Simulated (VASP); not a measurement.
Output of a VASP run:

### OSZICAR
```
...
DAV:   3    -0.963578787731E+01   -0.96721E+01   -0.96515E+01   704   0.999E+01
DAV:   4    -0.977639861212E+01   -0.14061E+00   -0.14053E+00   698   0.126E+01
DAV:   5    -0.977936579097E+01   -0.29672E-02   -0.29671E-02   718   0.176E+00    0.437E+00
DAV:   6    -0.896846342277E+01    0.81090E+00   -0.15287E+00   788   0.102E+01    0.383E+00
DAV:   7    -0.887351229162E+01    0.94951E-01   -0.33566E-01   738   0.391E+00    0.237E+00
DAV:   8    -0.887197052911E+01    0.15418E-02   -0.14500E-02   632   0.164E+00    0.228E-01
DAV:   9    -0.887205344436E+01   -0.82915E-04   -0.17602E-03   780   0.695E-01    0.130E-01
DAV:  10    -0.887217418503E+01   -0.12074E-03   -0.27468E-04   590   0.148E-01    0.424E-02
DAV:  11    -0.887218055928E+01   -0.63742E-05   -0.33507E-05   656   0.943E-02    0.273E-02
DAV:  12    -0.887218155904E+01   -0.99976E-06   -0.93164E-06   728   0.172E-02
   1 F= 0.39364350E+01 E0= 0.39364350E+01  d E =0.393643E+01
       N       E                     dE             d eps       ncg     rms          rms(c)
DAV:   1    -0.106630989682E+02   -0.17909E+01   -0.10408E+02   686   0.184E+02    0.180E+01
DAV:   2    -0.731151437276E+01    0.33516E+01   -0.45356E+00   698   0.424E+01    0.780E+00
DAV:   3    -0.627910478665E+01    0.10324E+01   -0.17278E+00   692   0.234E+01    0.422E+00
DAV:   4    -0.622733595596E+01    0.51769E-01   -0.11128E-01   592   0.470E+00    0.221E+00
DAV:   5    -0.620859045217E+01    0.18746E-01   -0.38541E-03   818   0.111E+00    0.224E-01
DAV:   6    -0.620848203830E+01    0.10841E-03   -0.98561E-04   654   0.325E-01    0.222E-01
DAV:   7    -0.620844881473E+01    0.33224E-04   -0.54312E-05   686   0.985E-02    0.887E-03
DAV:   8    -0.620844855888E+01    0.25585E-06   -0.32161E-06   606   0.147E-02
   2 F= 0.41130453E+01 E0= 0.41130453E+01  d E =0.176610E+00
       N       E                     dE             d eps       ncg     rms          rms(c)
DAV:   1    -0.936889846654E+01   -0.31604E+01   -0.43342E+01   686   0.153E+02    0.870E+00
DAV:   2    -0.832687451711E+01    0.10420E+01   -0.13609E+00   698   0.210E+01    0.418E+00
DAV:   3    -0.798720057434E+01    0.33967E+00   -0.56633E-01   686   0.137E+01    0.149E+00
DAV:   4    -0.796945875016E+01    0.17742E-01   -0.29465E-02   590   0.230E+00    0.787E-01
DAV:   5    -0.796532416262E+01    0.41346E-02   -0.72772E-04   804   0.508E-01    0.268E-01
DAV:   6    -0.796514363419E+01    0.18053E-03   -0.42947E-04   686   0.368E-01    0.276E-02
DAV:   7    -0.796514339184E+01    0.24235E-06   -0.11476E-05   700   0.507E-02    0.268E-02
DAV:   8    -0.796514222438E+01    0.11675E-05   -0.33855E-06   494   0.327E-02    0.176E-03
DAV:   9    -0.796514226137E+01   -0.36991E-07   -0.48283E-07   298   0.105E-02
   3 F= 0.37311683E+01 E0= 0.37311683E+01  d E =-.205267E+00
       N       E                     dE             d eps       ncg     rms          rms(c)
DAV:   1    -0.793782364016E+01    0.27319E-01   -0.14910E-02   686   0.254E+00    0.177E-01
DAV:   2    -0.793741948221E+01    0.40416E-03   -0.52148E-04   692   0.402E-01    0.831E-02
DAV:   3    -0.793729288351E+01    0.12660E-03   -0.21985E-04   686   0.259E-01    0.356E-02
DAV:   4    -0.793728782235E+01    0.50612E-05   -0.83762E-06   578   0.412E-02    0.240E-02
DAV:   5    -0.793728493674E+01    0.28856E-05   -0.50380E-07   298   0.126E-02    0.348E-03
DAV:   6    -0.793728493515E+01    0.15873E-08   -0.27695E-07   286   0.796E-03
   4 F= 0.37309890E+01 E0= 0.37309890E+01  d E =-.205446E+00
```

OUTCAR:
```
------------------------ aborting loop because EDIFF is reached ----------------------------------------
  FORCE on cell =-STRESS in cart. coord.  units (eV):
  Direction    XX          YY          ZZ          XY          YZ          ZX
  --------------------------------------------------------------------------------------
  Total       11.6538219     11.6538219     11.6538219      0.0000000     -0.0000000     -0.0000000
  in kB      449.4426390    449.4426390    449.4426390      0.0000000     -0.0000000     -0.0000000
  external PRESSURE =      -0.5573610 kB  Pullay stress =     450.0000000 kB
  volume of cell :       41.54
      direct lattice vectors                 reciprocal lattice vectors
    -0.000000000  2.748895499  2.748895499    -0.181891236  0.181891236  0.181891236
     2.748895499  0.000000000  2.748895499     0.181891236 -0.181891236  0.181891236
     2.748895499  2.748895499  0.000000000     0.181891236  0.181891236 -0.181891236
 POSITION                                       TOTAL-FORCE (eV/Angst)
 -----------------------------------------------------------------------------------
      1.37445      1.37445      1.37445        -0.000000     -0.000000     -0.000000
      4.12334      4.12334      4.12334         0.000000      0.000000      0.000000
      2.74890      2.74890      5.49779         0.000000      0.000000     -0.000000
 -----------------------------------------------------------------------------------
    total drift:                                0.000000     -0.000000      0.000000
  FREE ENERGIE OF THE ION-ELECTRON SYSTEM (eV)
  ---------------------------------------------------
  free  energy   TOTEN  =        -7.9372849352 eV

  energy  without entropy=       -7.9372849352  energy(sigma->0) =       -7.93728494
  enthalpy is  TOTEN    =         3.7309890344 eV   P V=       11.6682739695

 reached required accuracy - stopping structural energy minimisation
```
(Selected blocks of OUTCAR.)

POSCAR:
```
Na2S
1
    0.0000000000     2.8356770337     2.8356770337
    2.8356770337     0.0000000000     2.8356770337
    2.8356770337     2.8356770337     0.0000000000
Na S
2 1
Direct
  0.2500000000   0.2500000000   0.2500000000
  0.7500000000   0.7500000000   0.7500000000
  0.0000000000   0.0000000000   0.0000000000
```

Task: Reconstruct the remaining input files.

Result: This is not unique; one that fits is the input of the run itself, PBEsol GGA, plane waves, VASP's PBE PAW potentials (set 64).

INCAR:
```
# general
SYSTEM =Na2S
PREC   =Accurate
ENCUT  =500
LREAL  =.FALSE.
LASPH  =.TRUE.

# electronic loop
EDIFF  =1E-6
NELM   =100   # most electronic steps
ALGO   =Normal

# smearing
ISMEAR =0   # Gaussian
SIGMA  =0.05   # width (eV)

# functional
GGA    =PS

# ions
IBRION =2
NSW    =40   # most ionic steps
ISIF   =3   # ions, shape and volume
EDIFFG =-0.02
PSTRESS=450   # kbar

# output
LWAVE  =.FALSE.
LCHARG =.FALSE.
```

File KPOINTS:
```
Automatic mesh
0
G
7 7 7
```

POTCAR, in this order: Na_pv S (PBE.64 set). Program: vasp_std.

Energy and stress use the plane-wave basis of the starting cell.

The compound is Na2S in the antifluorite structure. This run relaxes it under an external pressure of 45 GPa. Symmetry was kept, so distortions that lower it aren't found.
